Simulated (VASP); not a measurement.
# RbZn4As3 (P1) in VASP: single point with r2SCAN

Aim: the single point of RbZn4As3 with r2SCAN.

Everything below comes from runs of VASP 6.6.1. Logs are shortened: lines on timing, memory, paths and dates and some standing lists are left out, and cuts for length are marked.

### Step 1. The cell of the first run

The typed cell holds 8 atoms: a = 4.118 Å, b = 4.198 Å, c = 9.951 Å, α = 91.29°, β = 90.19°, γ = 89.43°.

### Step 2. Single point, r2SCAN

File POSCAR:

```
RbZn4As3
1.0
    4.1181834100      0.0206432100     -0.0066956000
    0.0206432100      4.1973723600     -0.0461418400
   -0.0166218900     -0.1145417300      9.9500168700
Rb Zn As
1 4 3
Direct
    0.9911070000      0.9947130000      0.4987360000
    0.0660480000      0.4270530000      0.1709730000
    0.4877750000      0.9880270000      0.1602500000
    0.9833930000      0.4753690000      0.8255890000
    0.5154760000      0.0263150000      0.8257860000
    0.4726370000      0.4777770000      0.3135230000
    0.5481950000      0.4964020000      0.7089000000
    0.0355020000      0.9621880000      0.9846410000
```

File INCAR.step1:

```
SYSTEM = RbZn4As3
ALGO = Normal ; EDIFF = 1E-4
ENCUT = 520 ; GGA = PE
ISMEAR = -5 ; LASPH = .True.
LCHARG = .False. ; LREAL = .False.
LWAVE = .True. ; NBANDS = 46
NELM = 100 ; PREC = Accurate
SIGMA = 0.1
```

File INCAR.step2:

```
SYSTEM = RbZn4As3
ALGO = Normal ; EDIFF = 1E-7
ENCUT = 520 ; ISIF = 2
ISMEAR = -1 ; ISTART = 1
LASPH = .True. ; LCHARG = .False.
LMIXTAU = .True. ; LORBIT = 11
LREAL = .False. ; LWAVE = .False.
METAGGA = R2SCAN ; NBANDS = 46
NELM = 100 ; PREC = Accurate
SIGMA = 0.1
```

File KPOINTS:

```
Automatic mesh
0
Gamma
  5 4 2
  0 0.5 0.5
```

Potentials or basis: VASP PAW PBE potentials, release 64 (Rb_sv, Zn, As).

Launch:

```sh
$ cat potpaw_PBE.64/Rb_sv/POTCAR potpaw_PBE.64/Zn/POTCAR potpaw_PBE.64/As/POTCAR > POTCAR
$ cp INCAR.step1 INCAR
$ mpirun -np 1 vasp_std > vasp.out
$ cp INCAR.step2 INCAR
$ mpirun -np 1 vasp_std > vasp.out
```

OUTCAR:

```text
SYSTEM = RbZn4As3
   EDIFF = 1E-7
   ENCUT = 520
   ISIF = 2
   ISMEAR = -1
   ISTART = 1
   LASPH = .True.
   LORBIT = 11
   LREAL = .False.
   METAGGA = R2SCAN
   NELM = 100
   PREC = Accurate

 ion  position               nearest neighbor table
   1  0.991  0.995  0.499-   6 3.42   6 3.43   7 3.45   6 3.48   7 3.52   6 3.54   7 3.73   7 3.75
                             2 3.78   4 3.79   5 3.80   5 3.90   3 3.95   3 3.95   4 3.96   2 4.01
   2  0.066  0.427  0.171-   6 2.20   3 2.52   8 2.66   6 2.83   3 2.94   8 2.95   3 3.03   1 3.78
                             1 4.01
   3  0.488  0.988  0.160-   2 2.52   6 2.53   8 2.55   6 2.66   8 2.86   2 2.94   2 3.03   1 3.95
                             1 3.95
   4  0.983  0.475  0.826-   7 2.13   8 2.57   7 2.61   8 2.71   5 2.71   5 2.88   5 3.00   1 3.79
                             1 3.96
   5  0.515  0.026  0.826-   7 2.32   7 2.49   8 2.56   8 2.67   4 2.71   4 2.88   4 3.00   1 3.80
                             1 3.90
   6  0.473  0.478  0.314-   2 2.20   3 2.53   3 2.66   2 2.83   1 3.42   1 3.43   1 3.48   1 3.54

   7  0.548  0.496  0.709-   4 2.13   5 2.32   5 2.49   4 2.61   1 3.45   1 3.52   1 3.73   1 3.75

   8  0.036  0.962  0.985-   3 2.55   5 2.56   4 2.57   2 2.66   5 2.67   4 2.71   3 2.86   2 2.95

  LATTYP: Found a triclinic cell.
 ALAT       =     4.1976767312
 B/A-ratio  =     2.5519914096
 C/A-ratio  =     0.9810761656
 COS(alpha) =     0.0007827223
 COS(beta)  =     0.0099478386
 COS(gamma) =     0.3709416839

  Lattice vectors:

 A1 = (   0.0206432100,   4.1973723600,  -0.0461418400)
 A2 = (   0.0040213200,   4.0828306300,   9.9038750300)
 A3 = (   4.1181834100,   0.0206432100,  -0.0066956000)

Analysis of symmetry for initial positions (statically):
=====================================================================
 Subroutine PRICEL returns:
 Original cell was already a primitive cell.

 Routine SETGRP: Setting up the symmetry group for a
 triclinic supercell.

 Subroutine GETGRP returns: Found  1 space group operations
 (whereof  1 operations were pure point group operations)
 out of a pool of  2 trial point group operations.

The static configuration has the point symmetry C_1 .

Analysis of symmetry for dynamics (positions and initial velocities):
=====================================================================
 Subroutine PRICEL returns:
 Original cell was already a primitive cell.

 Routine SETGRP: Setting up the symmetry group for a
 triclinic supercell.

 Subroutine GETGRP returns: Found  1 space group operations
 (whereof  1 operations were pure point group operations)
 out of a pool of  2 trial point group operations.

The dynamic configuration has the point symmetry C_1 .

 Subroutine INISYM returns: Found  1 space group operations
 (whereof  1 operations are pure point group operations),
 and found     1 'primitive' translations

----------------------------------------------------------------------------------------

                                     Primitive cell

  volume of cell :     171.9651

  direct lattice vectors                    reciprocal lattice vectors
     4.118183410  0.020643210 -0.006695600     0.242832115 -0.001189970  0.000391962
     0.020643210  4.197372360 -0.046141840    -0.001189971  0.238280275  0.002741026
    -0.016621890 -0.114541730  9.950016870     0.000157889  0.001104191  0.100515317

  length of vectors
     4.118240592  4.197676731  9.950690017     0.242835347  0.238299011  0.100521506

  position of ions in fractional coordinates (direct lattice)
     0.991107000  0.994713000  0.498736000
     0.066048000  0.427053000  0.170973000
     0.487775000  0.988027000  0.160250000
     0.983393000  0.475369000  0.825589000
     0.515476000  0.026315000  0.825786000
     0.472637000  0.477777000  0.313523000
     0.548195000  0.496402000  0.708900000
     0.035502000  0.962188000  0.984641000

  ion indices of the primitive-cell ions
   primitive index   ion index
                 1           1
                 2           2
                 3           3
                 4           4
                 5           5
                 6           6
                 7           7
                 8           8

----------------------------------------------------------------------------------------

 KPOINTS: Automatic mesh

Automatic generation of k-mesh.
 Grid dimensions read from file:
 generate k-points for:    5    4    2

 Generating k-lattice:

  Cartesian coordinates                     Fractional coordinates (reciprocal lattice)
     0.048566423 -0.000237994  0.000078392     0.200000000  0.000000000 -0.000000000
    -0.000297493  0.059570069  0.000685257     0.000000000  0.250000000  0.000000000
     0.000078945  0.000552096  0.050257659     0.000000000  0.000000000  0.500000000

  Length of vectors
     0.048567069  0.059574753  0.050260753

  Shift w.r.t. Gamma in fractional coordinates (k-lattice)
     0.000000000  0.500000000  0.500000000

 Subroutine IBZKPT returns following result:
 ===========================================

 Found     20 irreducible k-points:

 Following reciprocal coordinates:
            Coordinates               Weight
 -0.000000  0.125000  0.250000      2.000000
  0.200000  0.125000  0.250000      2.000000
  0.400000  0.125000  0.250000      2.000000
 -0.400000  0.125000  0.250000      2.000000
 -0.200000  0.125000  0.250000      2.000000
  0.000000  0.375000  0.250000      2.000000
[... 12 lines left out ...]
 -0.400000 -0.125000  0.250000      2.000000
 -0.200000 -0.125000  0.250000      2.000000
   k-points           NKPTS =     20   k-points in BZ     NKDIM =     20   number of bands    NBANDS=     46
   number of dos      NEDOS =    301   number of ions     NIONS =      8
   total plane-waves  NPLWV =  81920
   dimension x,y,z NGX =    32 NGY =   32 NGZ =   80
   dimension x,y,z NGXF=    64 NGYF=   64 NGZF=  160
   ions per type =               1   4   3
   NGX,Y,Z   is equivalent  to a cutoff of  12.92, 12.67, 13.37 a.u.
   NGXF,Y,Z  is equivalent  to a cutoff of  25.84, 25.35, 26.73 a.u.
 SYSTEM =  RbZn4As3
   PREC   = accura    normal or accurate (medium, high low for compatibility)
   ISTART =      1    job   : 0-new  1-cont  2-samecut
   ICHARG =      0    charge: 1-file 2-atom 10-const
   ISPIN  =      1    spin polarized calculation?
   LNONCOLLINEAR =      F non collinear calculations
   LSORBIT =      F    spin-orbit coupling
   LASPH  =      T    aspherical Exc in radial PAW
   ENCUT  =  520.0 eV  38.22 Ry    6.18 a.u.   7.66  7.80 18.50*2*pi/ulx,y,z
   NELM   =    100;   NELMIN=  2; NELMDL=  0     # of ELM steps
   EDIFF  = 0.1E-06   stopping-criterion for ELM
   LREAL  =      F    real-space projection
   EDIFFG = 0.1E-05   stopping-criterion for IOM
   NSW    =      0    number of steps for IOM
   IBRION =     -1    ionic relax: 0-MD 1-quasi-New 2-CG
   NFREE  =      0    steps in history (QN), initial steepest desc. (CG)
   ISIF   =      2    stress and relaxation
   ISYM   =      2    0-nonsym 1-usesym 2-fastsym
   POTIM  = 0.5000    time-step for ionic-motion
   TEBEG  =    0.0;   TEEND  =   0.0 temperature during run
   PSTRESS=    0.0 pullay stress
   NELECT =      72.0000    total number of electrons
   NUPDOWN=      -1.0000    fix difference up-down
   EMIN   =  10.00;   EMAX   =-10.00  energy-range for DOS
   EFERMI =   0.00;   METHOD = LEGACY
   ISMEAR =    -1;   SIGMA  =   0.10  broadening in eV -4-tet -1-fermi 0-gaus
   EFERMI_NEDOS =   21; number of points for ismear=-14 and -15
   IALGO  =     38    algorithm
   IMIX   =      4    mixing-type and parameters
     AMIX     =   0.40;   BMIX     =  1.00
     AMIX_MAG =   1.60;   BMIX_MAG =  1.00
  volume/ion in A,a.u.               =      21.50       145.06
  Fermi-wavevector in a.u.,A,eV,Ry     =   1.224726  2.314396 20.408108  1.499954
  Thomas-Fermi vector in A             =   2.359790
   LORBIT       =     11    0 simple, 1 ext, 2 COOP (PROOUT), +10 PAW based schemes
   METAGGA = R2SCAN    functional components
   LHFCALC =     F    Hartree Fock is set to
   AEXX    =    0.0000 exact exchange contribution
   IVDW    =     0    specifies the selected vdW correction
   LEPSILON=     F    determine dielectric tensor
   LRPA    =     F    only Hartree local field effects (RPA)
 non-spin polarized calculation
  energy-cutoff  :      520.00
  volume of cell :      171.97
 maximum number of plane-waves:      4659
   NGX = 15   NGY = 15   NGZ = 37

 number of electron      71.9999997 magnetization

 Free energy of the ion-electron system (eV)
  ---------------------------------------------------
  ext. energy  EPLUGINS =         0.00000000
  ---------------------------------------------------
  free energy    TOTEN  =       -95.44804678 eV

  energy without entropy =      -95.44668773  energy(sigma->0) =      -95.44736726

 E-fermi :   3.2192     XC(G=0): -10.3114

 val. band max:        2.6944883035   @ k =  -0.0000  -0.1250   0.2500
 cond. band min:       3.7437844049   @ k =  -0.0000   0.1250   0.2500
 fundamental gap:      1.0492961013
 Fermi energy:         3.2191732871

 k-point     1 :      -0.0000    0.1250    0.2500
  band No.  band energies     occupation
      1     -25.3958      2.00000
      2     -10.2840      2.00000
      3      -9.6062      2.00000
      4      -9.0755      2.00000
      5      -8.8581      2.00000
      6      -8.8126      2.00000
[... 38 lines left out ...]
     45       8.3478      0.00000
     46       8.4831      0.00000

 k-point     2 :       0.2000    0.1250    0.2500
  band No.  band energies     occupation
      1     -25.3886      2.00000
      2     -10.0619      2.00000
      3      -9.5401      2.00000
      4      -9.0738      2.00000
      5      -8.9254      2.00000
      6      -8.7300      2.00000
[... 38 lines left out ...]
     45       8.0038      0.00000
     46       8.4794      0.00000

 k-point     3 :       0.4000    0.1250    0.2500
  band No.  band energies     occupation
      1     -25.3767      2.00000
      2      -9.6950      2.00000
      3      -9.3836      2.00000
      4      -9.0151      2.00000
      5      -8.8898      2.00000
      6      -8.7938      2.00000
[... 38 lines left out ...]
     45       8.3438      0.00000
     46       8.9100      0.00000

 k-point     4 :      -0.4000    0.1250    0.2500
  band No.  band energies     occupation
      1     -25.3767      2.00000
      2      -9.7323      2.00000
      3      -9.2747      2.00000
      4      -9.0269      2.00000
      5      -8.9310      2.00000
      6      -8.8488      2.00000
[... 724 lines left out ...]
     45       8.5043      0.00000
     46       8.8069      0.00000

 k-point    19 :      -0.4000   -0.1250    0.2500
  band No.  band energies     occupation
      1     -25.3767      2.00000
      2      -9.7305      2.00000
      3      -9.2745      2.00000
      4      -9.0390      2.00000
      5      -8.9243      2.00000
      6      -8.8446      2.00000
[... 38 lines left out ...]
     45       8.6837      0.00000
     46       8.8024      0.00000

 k-point    20 :      -0.2000   -0.1250    0.2500
  band No.  band energies     occupation
      1     -25.3886      2.00000
      2     -10.0750      2.00000
      3      -9.4932      2.00000
      4      -9.0997      2.00000
      5      -8.9280      2.00000
      6      -8.7603      2.00000
[... 38 lines left out ...]
     45       8.0088      0.00000
     46       8.3700      0.00000

------------------------ aborting loop because EDIFF is reached ----------------------------------------

  FORCE on cell =-STRESS in cart. coord.  units (eV):
  Direction    XX          YY          ZZ          XY          YZ          ZX
  --------------------------------------------------------------------------------------
  -------------------------------------------------------------------------------------
  Total        8.6858356      1.1503429      5.4442188     -0.4512186      0.1481094      6.2522704
  in kB       80.9248600     10.7176033     50.7231157     -4.2039484      1.3799170     58.2516331
  external PRESSURE =      47.4551930 kB  Pullay stress =       0.0000000 kB

 VOLUME and BASIS-vectors are now :
 -----------------------------------------------------------------------------
  energy-cutoff  :      520.00
  volume of cell :      171.97
      direct lattice vectors                 reciprocal lattice vectors
     4.118183410  0.020643210 -0.006695600     0.242832115 -0.001189970  0.000391962
     0.020643210  4.197372360 -0.046141840    -0.001189971  0.238280275  0.002741026
    -0.016621890 -0.114541730  9.950016870     0.000157889  0.001104191  0.100515317

 POSITION                                       TOTAL-FORCE (eV/Angst)
 -----------------------------------------------------------------------------------
      4.09380      4.13851      4.90990         0.046464     -0.112687      0.042206
      0.27797      1.77428      1.68104        -2.512408      0.280469     -1.376800
      2.02648      4.13883      1.54563         0.637861     -0.645238      0.078531
      4.04588      1.92104      8.18611         3.005552     -0.120612      2.019220
      2.10964      0.02651      8.21192        -0.256561     -0.923635      0.833839
      1.95106      1.97925      3.09435         2.217936      0.479748      0.190744
      2.25603      2.01370      7.02699        -2.889227      0.889034     -2.689929
      0.14970      3.92661      9.75256        -0.249617      0.152921      0.902189
 -----------------------------------------------------------------------------------
    total drift:                               -0.019312      0.009863      0.031247

  FREE ENERGIE OF THE ION-ELECTRON SYSTEM (eV)
  ---------------------------------------------------
  free  energy   TOTEN  =       -95.4480467830 eV

  energy  without entropy=      -95.4466877310  energy(sigma->0) =      -95.44736726

 total charge

# of ion       s       p       d       tot
------------------------------------------
    1        1.946   5.401   0.034   7.381
    2        0.583   0.445   9.783  10.811
    3        0.537   0.409   9.775  10.722
    4        0.589   0.513   9.797  10.899
    5        0.560   0.476   9.788  10.825
    6        1.240   1.597   0.029   2.865
    7        1.219   1.705   0.040   2.963
    8        1.212   1.606   0.031   2.849
--------------------------------------------------
tot          7.885  12.152  39.277  59.315
```

Wall time 5.7 min (1 thread of Intel Xeon 6975P-C (Granite Rapids), shared host); peak memory 0.37 GiB.

Results:

```yaml
Free_energy: -95.4480 eV
Pressure: 4.7 GPa
Largest_force: 4.046 eV/Å
Band_gap_on_the_k_mesh: 1.05 eV (least direct gap 1.08 eV)
Valence_electrons_inside_the_program's_atomic_spheres: Rb 7.38; Zn 10.81, 10.72, 10.90, 10.82; As 2.87, 2.96, 2.85
```

Forces on the atoms (eV/Å):
```
Rb   0.046 -0.113  0.042
Zn  -2.512  0.280 -1.377
Zn   0.638 -0.645  0.079
Zn   3.006 -0.121  2.019
Zn  -0.257 -0.924  0.834
As   2.218  0.480  0.191
As  -2.889  0.889 -2.690
As  -0.250  0.153  0.902
```

Levels at points of the mesh, in eV from the valence-band top:
```
           k point  band 33  band 34  band 35  band 36  band 37  band 38  band 39  band 40
(0.00, 0.12, 0.25)    -1.36    -0.82    -0.25    -0.07     1.05     2.05     2.31     2.45
```

Caveat: the stress differs along the axes, from 1 to 8 GPa; the PAW data sets were made with another functional, which shifts forces and pressure a little; a shifted mesh leaves out Γ, where band edges can lie. A k mesh can miss the band edges.
